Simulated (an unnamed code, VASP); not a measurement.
**AlN in two plane-wave programs**

Wanted: the spread between two codes on one cell, functional and k mesh. The cell is generated by rule, not measured, and may not be a known phase. The structure shown is the end of the unnamed-code relaxation below.

Program: the unnamed code. Level of theory: plane waves, with VASP 6.6.1 beside it; LDA. Results are calculated unless marked as measured.

The structure was built from a prototype and need not be the compound's stable phase.

### Step 1. The starting structure

It takes space group I4/mmm (No. 139, tetragonal). Conventional cell: a = 3.005 Å, b = 3.005 Å, c = 3.863 Å, α = 90.00°, β = 90.00°, γ = 90.00°. N has 6 Al at 1.93 to 2.12 Å nearest. Nearest to Al lie 6 N at 1.93 to 2.12 Å. Farther neighbours and most contacts between anions are not listed.

As a file:

```cif
data_structure
_symmetry_space_group_name_H-M 'I4/mmm'
_symmetry_Int_Tables_number 139
_cell_length_a 3.0050
_cell_length_b 3.0050
_cell_length_c 3.8626
_cell_angle_alpha 90.000
_cell_angle_beta 90.000
_cell_angle_gamma 90.000
_cell_volume 34.88
loop_
_atom_site_label
_atom_site_type_symbol
_atom_site_symmetry_multiplicity
_atom_site_Wyckoff_symbol
_atom_site_fract_x
_atom_site_fract_y
_atom_site_fract_z
_atom_site_occupancy
N1 N 2 a 0.00000 0.00000 0.00000 1
Al1 Al 2 b 0.00000 0.00000 0.50000 1
```

### Step 2. The unnamed code: relaxation, LDA

The unnamed code runs on its default PAW (the set named soft_2) files.

This run makes the geometry at which the two programs are then compared.

Contents of input.yaml:

```yaml
crystal:
  lattice:
    - [3.005, 0.0, 0.0]
    - [0.0, 3.005, 0.0]
    - [0.0, 0.0, 3.9442017715]
  atoms:
    - { symbol: "N", position: [0.0, 0.0, 0.0] }
    - { symbol: Al, position: [0.5, 0.5, 0.0] }
    - { symbol: "N", position: [0.5, 0.5, 0.5] }
    - { symbol: Al, position: [0.0, 0.0, 0.5] }
kpoints:
  mp_grid: { grid: [8, 8, 6] }
scf:
  occupations: { method: fixed }
  max_iter: 120
hamiltonian:
  xc: lda
output: {}
relax:
  f_tol: 0.01
  max_steps: 40
  cell: { fix: [a, b, angles] }
```

Run with:

```console
$ dft run input.yaml --threads 4 --pin off --max-ram 10240MiB --backend cpu --events-out ev --progress --plain --runs-dir out
```

Numbers of over 12 decimals in the logs are rounded to 6 here.

Log:

```text
Engine: dft, x86_64-unknown-linux-gnu
Pseudopotentials: kind: paw
Pseudopotential: N, paw, valence charge 5, recommended cutoff 420 eV (normal), N.paw
Pseudopotential: Al, paw, valence charge 3, recommended cutoff 420 eV (normal), Al.paw
Functional definition: SPW92
  exchange = slater_x
  correlation = pw_c
Crystal: 4 atoms, lattice volume = 35.616 Å³
Basis set: ecut = 420 eV, 669 PW (Γ)
Bands: 12, of which v1, the nominal top of the filled ones, is band 8 counted from 1 (7 counted from 0)
Symmetry: 32 space group operations
Space group: I4/mmm (ITA 139), of the structure as read, at distance tolerance 3.3e-5 Å
k-points: 60 of 384
Non-local potential: N, projectors of the file, l = 0: 2, l = 1: 2, l = 2: 1
Non-local potential: Al, projectors of the file, l = 0: 2, l = 1: 2, l = 2: 1
PAW form: soft (Blöchl's): semilocal exchange-correlation on the pseudo side does not see the compensation charge
PAW frozen core: N, regenerated for the run's functional, and the local potential with it (the file was generated under x = pbe(κ = 0.804, μ = 0.219515), c = pbe(β = 0.066725))
PAW frozen core: Al, regenerated for the run's functional, and the local potential with it (the file was generated under x = pbe(κ = 0.804, μ = 0.219515), c = pbe(β = 0.066725))
PAW one-centre angular grid: N, 110 points (default); XC on 64 Gauss nodes
PAW one-centre angular grid: Al, 110 points (default); XC on 64 Gauss nodes
Initial density: superposition of atomic densities (neutral atoms: chi_scale 0, normalization atom), corrected by the library's trained network
Initial wavefunctions: pseudopotential atomic-orbital guess
Functional: x = slater, c = lda
SCF iter   1: F=—  HF=-1779.009654 eV  |F-HF|=—  |Δ(HF+E_count)|=         —  Δρ=9.11e-3  dr2=3.15e-2  ethr=1.77e-3  ⟨swp⟩=5.1  Hψ=3918  notcnv=0  defer=69
preconditioner: auto → none  [insulator: Δε(μ)=3.147 eV  Ē_g=13.619 eV  n_scr=6 (ndim 8)  ℏωp=24.9 eV  f_vac=0.000  ε∞_Penn≈4.3]
SCF iter   2: F=—  HF=-1779.000991 eV  |F-HF|=—  |Δ(HF+E_count)|=   8.66e-3  Δρ=4.83e-3  dr2=4.29e-3  ethr=1.97e-4  ⟨swp⟩=2.6  Hψ=1671  notcnv=0  defer=120
SCF iter   3: F=—  HF=-1778.999594 eV  |F-HF|=—  |Δ(HF+E_count)|=   1.40e-3  Δρ=1.58e-3  dr2=3.38e-4  ethr=2.68e-5  ⟨swp⟩=2.1  Hψ=1212  notcnv=0  defer=109
SCF iter   4: F=—  HF=-1778.999430 eV  |F-HF|=—  |Δ(HF+E_count)|=   1.64e-4  Δρ=1.54e-4  dr2=3.09e-6  ethr=2.11e-6  ⟨swp⟩=2.9  Hψ=1212  notcnv=0  defer=96
SCF iter   5: F=—  HF=-1778.999431 eV  |F-HF|=—  |Δ(HF+E_count)|=   7.94e-7  Δρ=6.76e-6  dr2=4.15e-9  ethr=1.93e-8  ⟨swp⟩=2.0  Hψ=1178  notcnv=0  defer=24
SCF iter   6: F=-1778.999431 eV  HF=-1778.999431 eV  |F-HF|=2.73e-12  |Δ(HF+E_count)|=   3.32e-9  Δρ=4.24e-7  dr2=2.28e-11  ethr=2.59e-11  ⟨swp⟩=1.9  Hψ=2178  notcnv=0
SCF 1 converged in 6 iterations: F = -1778.999431 eV  dr2 = 2.28e-11
  greatest PAW one-centre occupation: 0.776 electrons in one spin orbital (limit 2), on the N atom at site 2 (counted from 0), in its partial waves of l = 0
relax step   1: F+E_penalty+E_count = -1778.99943088 eV  Δ(F+E_penalty+E_count) = +0.000e0 eV  max|allowed force component| = 1.494e-29 eV/Å  Δτ_max = 0.0000 Å  P = -20.200 GPa  Ω = 35.616 Å³  fix = [a, b, alpha, beta, gamma]  reactions: a -24.750, b -24.750 GPa  (6 SCF iters, dr2 threshold 1.00e-7 eV, accepted)
[...]
relax step   4: F+E_penalty+E_count = -1779.02864423 eV  Δ(F+E_penalty+E_count) = +9.567e-5 eV  max|allowed force component| = 3.599e-30 eV/Å  Δτ_max = 0.0000 Å  P = -14.497 GPa  Ω = 34.898 Å³  energy of the carried Pulay correction = +3.211e-3 eV  fix = [a, b, alpha, beta, gamma]  reactions: a -21.707, b -21.707 GPa  (4 SCF iters, dr2 threshold 4.00e-7 eV, accepted)
[...]
relax step   5: F+E_penalty+E_count = -1779.02866544 eV  Δ(F+E_penalty+E_count) = -2.121e-5 eV  max|allowed force component| = 1.510e-30 eV/Å  Δτ_max = 0.0000 Å  P = -14.459 GPa  Ω = 34.894 Å³  energy of the carried Pulay correction = +3.231e-3 eV  fix = [a, b, alpha, beta, gamma]  reactions: a -21.687, b -21.687 GPa  (3 SCF iters, dr2 threshold 1.46e-8 eV, accepted)
[...]
relax step   6: F+E_penalty+E_count = -1779.02597927 eV  Δ(F+E_penalty+E_count) = +2.686e-3 eV  max|allowed force component| = 1.018e-30 eV/Å  Δτ_max = 0.0000 Å  P = -14.589 GPa  Ω = 34.894 Å³  fix = [a, b, alpha, beta, gamma]  reactions: a -21.761, b -21.761 GPa  stress off target by 2.45e-1 GPa on what of the cell is left free  SCF on the basis re-selected at this cell (its energy is not comparable with the rows above)  (5 SCF iters)
[...]
relax step   7: F+E_penalty+E_count = -1779.02605532 eV  Δ(F+E_penalty+E_count) = -7.604e-5 eV  max|allowed force component| = 9.318e-30 eV/Å  Δτ_max = 0.0000 Å  P = -14.467 GPa  Ω = 34.880 Å³  energy of the carried Pulay correction = +6.518e-5 eV  fix = [a, b, alpha, beta, gamma]  reactions: a -21.699, b -21.699 GPa  (3 SCF iters, dr2 threshold 1.50e-7 eV, accepted)
[...]
relax step   8: F+E_penalty+E_count = -1779.02597697 eV  Δ(F+E_penalty+E_count) = +7.834e-5 eV  max|allowed force component| = 3.328e-30 eV/Å  Δτ_max = 0.0000 Å  P = -14.468 GPa  Ω = 34.880 Å³  fix = [a, b, alpha, beta, gamma]  reactions: a -21.700, b -21.700 GPa  stress off target by 3.09e-3 GPa on what of the cell is left free  SCF on the basis re-selected at this cell (its energy is not comparable with the rows above)  (4 SCF iters)
basis re-selected at this cell: Δ(F+E_penalty+E_count) = +7.834e-5 eV, ΔP = -0.000 GPa vs the last step (what re-selecting the basis moved, of the pressure what is left beyond the Pulay correction that the steps carried, after the strain that the cell walked since its last selection, with what the two solves' SCF thresholds leave and, on support functions, any second-order correction that the steps lacked; it is no m [...]
SCF converged after 4 iterations
Free energy (F): -1779.025977 eV
Harris-Foulkes:  -1779.025977 eV  (|F-HF|=1.41e-11)
Internal energy: -1779.025977 eV  (E = F + TS)
E sigma→0 (E₀):  -1779.025977 eV
Fermi energy:    10.406405 eV
--- Per-component energies (eV) ---
  E_band       = 64.381422
  E_kinetic    = 320.439452
  E_local      = -354.387237  (includes V_loc(G=0)·N_el)
  E_nonlocal   = 111.955338
  E_hartree    = 125.928101
  E_xc         = -202.737496
  E_vxc        = -217.398525  (∫ρ·V_xc dr)
  E_paw        = -1122.691624  (= ΣΔE_a)
  E_vpaw       = -48.084018  (= ΣTr[D̂ρ^β])
  E_aug_tail   = 0.000180  (compensation charges beyond the density's cutoff)
  E_ewald      = -657.804212
  E_core_change = 0.271521  (= ΣΔE_core)
  E_smearing   = -0.000000  (= −TS)
  E_closure    = -0.000000  (closes the sum)
  Σ components = -1779.025977   (vs F -1779.025977, Δ=0.00e0)
--- Forces (eV/Å), atoms counted from 1 ---
  atom   1  N     -0.00000000    -0.00000000     0.00000000
  atom   2  Al    -0.00000000     0.00000000    -0.00000000
  atom   3  N     -0.00000000    -0.00000000    -0.00000000
  atom   4  Al    -0.00000000     0.00000000     0.00000000
  max |Σ_I F_I| component: 5.82e-30 eV/Å
--- Stress (GPa, compression-positive) ---
      -21.699712       0.000000      -0.000000
        0.000000     -21.699712       0.000000
       -0.000000       0.000000      -0.003087
  P = ⅓ Tr σ = -14.4675 GPa (-144.675 kbar)
--- Relaxed structure (6 steps of the walk, 6 accepted, 2 SCFs on fresh bases) ---
  F+E_penalty+E_count = -1779.02597697 eV   max|allowed force component| = 3.328e-30 eV/Å   (the final SCF, on the basis selected at the relaxed cell)
  cell:  # Å, volume = 34.8795 Å³
    - [3.005, 0, 0]
    - [0, 3.005, 0]
    - [0, 0, 3.862617]
  atoms:
    - { symbol: N, position: [0, 0, 0] }
    - { symbol: Al, position: [0.500000, 0.500000, 0] }
    - { symbol: N, position: [0.500000, 0.500000, 0.5] }
    - { symbol: Al, position: [0, 0, 0.5] }
```

It took 2.7 s on 4 threads of Intel Xeon Platinum 8488C (Sapphire Rapids), shared host; peak memory 0.38 GiB.

### Step 3. VASP: single point, LDA

The same cell, functional (in two slightly different forms) and mesh now go to VASP, with its own data sets.

Lines of VASP's logs that name or quote its potential files are left out.

Contents of INCAR:

```
SYSTEM = AlN
PREC = Accurate
ENCUT = 600
EDIFF = 1E-06
NELM = 120
ISMEAR = 0
SIGMA = 0.01
LREAL = .FALSE.
ALGO = Normal
GGA = CA
NBANDS = 14
LORBIT = 11
LWAVE = .FALSE.
LCHARG = .FALSE.
ISIF = 2
LASPH = .TRUE.
GGA_COMPAT = .FALSE.
EFERMI = MIDGAP
```

Contents of POSCAR:

```
AlN
1.0
    3.0050000000      0.0000000000      0.0000000000
    0.0000000000      3.0050000000      0.0000000000
    0.0000000000      0.0000000000      3.8626165187
N Al
2 2
Direct
    0.0000000000      0.0000000000      0.0000000000
    0.5000000000      0.5000000000      0.5000000000
    0.5000000000      0.5000000000      0.0000000000
    0.0000000000      0.0000000000      0.5000000000
```

Contents of KPOINTS:

```
Automatic mesh
0
Gamma
8 8 6
0 0 0
```

PAW data sets: N and Al (LDA family, release 64).

Run with:

```console
$ mpirun -np 1 vasp_std
```

Log:

```text
[banner, memory and clock lines left out]
running    1 mpi-ranks, on    1 nodes
 distrk:  each k-point on    1 cores,    1 groups
 distr:  one band on    1 cores,    1 groups

 POSCAR found type information on POSCAR N Al
 POSCAR found :  2 types and       4 ions
 LDA part: xc-table for (Slater(with rela. corr.)+CA(PZ))
 , standard interpolation
 POSCAR, INCAR and KPOINTS ok, starting setup
 FFT: planning ... GRIDC
 FFT: planning ... GRID_SOFT
 FFT: planning ... GRID
 WAVECAR not read
 entering main loop
       N       E                     dE             d eps       ncg     rms          rms(c)
DAV:   1     0.386547225121E+02    0.38655E+02   -0.80553E+03  1680   0.117E+03
DAV:   2    -0.329256660391E+02   -0.71580E+02   -0.64734E+02  2388   0.192E+02
DAV:   3    -0.359523876772E+02   -0.30267E+01   -0.30106E+01  2310   0.387E+01
DAV:   4    -0.359669692657E+02   -0.14582E-01   -0.14581E-01  1770   0.330E+00
DAV:   5    -0.359670757056E+02   -0.10644E-03   -0.10644E-03  2202   0.276E-01    0.108E+01
DAV:   6    -0.322589626819E+02    0.37081E+01   -0.98115E+00  1950   0.235E+01    0.371E+00
DAV:   7    -0.322138235053E+02    0.45139E-01   -0.48587E-01  1956   0.496E+00    0.248E+00
DAV:   8    -0.321714159199E+02    0.42408E-01   -0.66117E-02  1788   0.238E+00    0.437E-01
DAV:   9    -0.321684737982E+02    0.29421E-02   -0.84061E-03  2100   0.699E-01    0.214E-01
DAV:  10    -0.321685377004E+02   -0.63902E-04   -0.67832E-04  1956   0.193E-01    0.124E-01
DAV:  11    -0.321684879607E+02    0.49740E-04   -0.11869E-04  2058   0.867E-02    0.215E-02
DAV:  12    -0.321684877966E+02    0.16418E-06   -0.24353E-06  2014   0.123E-02
   1 F= -.32168488E+02 E0= -.32168488E+02  d E =0.000000E+00
```

OUTCAR, selected parts (step 3):

```text
ion  position               nearest neighbor table
   1  0.000  0.000  0.000-   4 1.93   4 1.93   3 2.12   3 2.12   3 2.12   3 2.12
   2  0.500  0.500  0.500-   3 1.93   3 1.93   4 2.12   4 2.12   4 2.12   4 2.12
   3  0.500  0.500  0.000-   2 1.93   2 1.93   1 2.12   1 2.12   1 2.12   1 2.12   4 2.87   4 2.87
                             4 2.87   4 2.87   4 2.87   4 2.87   4 2.87   4 2.87
   4  0.000  0.000  0.500-   1 1.93   1 1.93   2 2.12   2 2.12   2 2.12   2 2.12   3 2.87   3 2.87
                             3 2.87   3 2.87   3 2.87   3 2.87   3 2.87   3 2.87

  LATTYP: Found a simple tetragonal cell.
 ALAT       =     3.0050000000
 C/A-ratio  =     1.2853965120

 Subroutine GETGRP returns: Found 16 space group operations
 (whereof 16 operations were pure point group operations)

The static configuration has the point symmetry D_4h.

 Found     60 irreducible k-points:

   k-points           NKPTS =     60   k-points in BZ     NKDIM =     60   number of bands    NBANDS=     14

   dimension x,y,z NGX =    24 NGY =   24 NGZ =   32
   dimension x,y,z NGXF=    48 NGYF=   48 NGZF=   64

   ENCUT  =  600.0 eV  44.10 Ry    6.64 a.u.   6.00  6.00  7.71*2*pi/ulx,y,z

   NELECT =      16.0000    total number of electrons

 k-points in reciprocal lattice and weights: Automatic mesh
   0.00000000  0.00000000  0.00000000       0.003
   0.12500000  0.00000000  0.00000000       0.010
   0.25000000  0.00000000  0.00000000       0.010
   0.37500000  0.00000000  0.00000000       0.010
   0.50000000  0.00000000  0.00000000       0.005
   0.12500000  0.12500000  0.00000000       0.010
   0.25000000  0.12500000  0.00000000       0.021
   0.37500000  0.12500000  0.00000000       0.021
   0.50000000  0.12500000  0.00000000       0.010
[...]
0.50000000  0.37500000  0.50000000       0.010
   0.50000000  0.50000000  0.50000000       0.003

 average (electrostatic) potential at core
       1 -57.5924       2 -57.5924       3 -68.2598       4 -68.2598

 E-fermi :  10.9277

 k-point     1 :       0.0000    0.0000    0.0000
  band No.  band energies     occupation
    ...
      4       5.8849      2.00000
      5       5.8849      2.00000
      6       8.4749      2.00000
      7       9.2444      2.00000
      8       9.2444      2.00000
      9      12.6110      0.00000
     10      13.7305      0.00000
     11      13.9087      0.00000
     12      20.5786      0.00000
     13      20.5786      0.00000
    ...

 k-point     2 :       0.1250    0.0000    0.0000
  band No.  band energies     occupation
    ...
      4       5.0933      2.00000
      5       6.0216      2.00000
      6       8.2018      2.00000
      7       8.3514      2.00000
      8       9.1633      2.00000
      9      13.0898      0.00000
     10      14.6389      0.00000
     11      14.7599      0.00000
     12      19.8718      0.00000
     13      20.8316      0.00000
    ...

 k-point     3 :       0.2500    0.0000    0.0000
  band No.  band energies     occupation
    ...
      4       3.8681      2.00000
      5       6.4163      2.00000
      6       6.6608      2.00000
      7       7.4126      2.00000
      8       8.8921      2.00000
      9      13.8882      0.00000
     10      15.8911      0.00000
     11      17.1961      0.00000
     12      19.0666      0.00000
     13      20.6535      0.00000
    ...

  Total       -4.6965373     -4.6965373      0.2013730      0.0000000      0.0000000     -0.0000000
  in kB     -215.7336104   -215.7336104      9.2499885      0.0000000      0.0000000     -0.0000000
  external PRESSURE =    -140.7390774 kB  Pullay stress =       0.0000000 kB

  energy-cutoff  :      600.00
  volume of cell :       34.88
      direct lattice vectors                 reciprocal lattice vectors
     3.005000000  0.000000000  0.000000000     0.332778702  0.000000000  0.000000000
     0.000000000  3.005000000  0.000000000     0.000000000  0.332778702  0.000000000
     0.000000000  0.000000000  3.862616519     0.000000000  0.000000000  0.258891866

 POSITION                                       TOTAL-FORCE (eV/Angst)
 -----------------------------------------------------------------------------------
      0.00000      0.00000      0.00000        -0.000000     -0.000000      0.000000
      1.50250      1.50250      1.93131         0.000000      0.000000      0.000000
      1.50250      1.50250      0.00000        -0.000000     -0.000000     -0.000000
      0.00000      0.00000      1.93131        -0.000000     -0.000000      0.000000
 -----------------------------------------------------------------------------------
    total drift:                                0.000000      0.000000     -0.000000

  FREE ENERGIE OF THE ION-ELECTRON SYSTEM (eV)
  ---------------------------------------------------
  free  energy   TOTEN  =       -32.1684877966 eV

  energy  without entropy=      -32.1684877966  energy(sigma->0) =      -32.16848780

 total charge
# of ion       s       p       d       tot
------------------------------------------
    1        1.204   2.587   0.000   3.791
    2        1.204   2.587   0.000   3.791
    3        0.323   0.397   0.000   0.721
    4        0.323   0.397   0.000   0.721
--------------------------------------------------
tot          3.055   5.969   0.000   9.024

[... 3 further parts left out ...]
```

The run ends at a pressure of -14.07 GPa.

### Step 4. Differences

Known differences besides the potentials themselves: the two LDA forms differ slightly; fixed occupations in the unnamed code, narrow Gaussian smearing in VASP; the cutoff is 420 eV in the unnamed code and 600 eV in VASP; VASP's log shows a relativistic correction to its local exchange, the unnamed code's none; the unnamed code's pressure holds a Pulay correction, VASP's none. Total energies have different zeros and are not compared.

Compared:

```csv
quantity,unnamed code,VASP,difference
pressure (GPa),-14.47,-14.07,-0.39
gap on the k mesh (eV),3.379,3.367,+0.012
```

A gap on the mesh is an upper bound, since the band edges may lie between its points.

### Step 5. Summary of results

| Item | Value |
| --- | --- |
| difference in gap on the k mesh (single point, LDA) | 0.012 eV |

What this shows: The difference in gap on the k mesh is 0.012 eV (single point, LDA), within the 0.08 eV picked in this series as the mark of a large difference. Such differences can come from data sets, numerical settings and the points named under the comparisons, not from the functional's error against experiment.

[Lines on the potential files, build, host, timing and source positions are cut from VASP's logs without a mark.]

[Logs are printed without paths, hosts, clocks, repeated set-up lines and the standing remarks that a program may print on its own settings, such as how far it seeks lower states.]

[Hosts, paths, dates, database ids (printed as entryN), source tags and the programs' standing remarks are cut or masked in the printed files.]

[VASP runs that did not converge can be left out without a line of their own.]
